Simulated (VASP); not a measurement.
Set up this calculation in VASP 6.6.1, as the native input.

| Quantity | Value |
| --- | --- |
| Task | single point |
| Functional | PBE |
| Dispersion | D3(BJ) |
| Potentials or basis | VASP PAW PBE potentials, release 64 (W_sv, Se, Te) |
| Cutoff | 520 eV |
| k mesh | 9 × 9 × 1 |
| Occupations | gaussian, width 0.02 eV |
| Spin | no spin polarisation |
| Dipole correction | yes |
| Further INCAR settings | ALGO = Normal; EDIFF = 1e-06; NBANDS = 20 |

The structure of TeWSe lies in POSCAR:

```
TeWSe
1.0
    3.3961144824      0.0000000000      0.0000000000
   -1.6980572412      2.9411214159      0.0000000000
    0.0000000000      0.0000000000     32.0000000000
W Se Te
1 1 1
Direct
    0.0000000000      0.0000000000      0.5026037309
    0.3333333333      0.6666666667      0.5535833046
    0.3333333333      0.6666666667      0.4438129645
```

The cell was built by a generator and needn't be a form met in nature.

One way to write it, as run:

INCAR

```
SYSTEM = TeWSe
PREC = Accurate ; ENCUT = 520
EDIFF = 1E-6 ; ISMEAR = 0
SIGMA = 0.02 ; LREAL = .False.
LASPH = .True. ; NELM = 60
ALGO = Normal ; ISIF = 2
LWAVE = .False. ; LCHARG = .False.
LDIPOL = .True. ; IDIPOL = 3
DIPOL = 0.5 0.5 0.500 ; GGA = PE
IVDW = 12 ; NBANDS = 20
```

KPOINTS

```
Automatic mesh
0
Gamma
  9 9 1
  0 0 0
```

Potentials or basis: VASP PAW PBE potentials, release 64 (W_sv, Se, Te).

Launch:

```sh
$ cat potpaw_PBE.64/W_sv/POTCAR potpaw_PBE.64/Se/POTCAR potpaw_PBE.64/Te/POTCAR > POTCAR
$ mpirun -np 1 vasp_std > vasp.out
```

It gave:

- Largest force: 0.042 eV/Å
- Band gap on the k mesh: 1.48 eV, direct
- Dispersion energy per atom: -0.364 eV

Caveat: spin-orbit coupling is left out, which moves the levels of the heavy elements.

Run time: 2.5 min on 1 thread of Intel(R) Xeon(R) Platinum 8488C (Sapphire Rapids), on a shared host, peak memory 0.51 GiB.
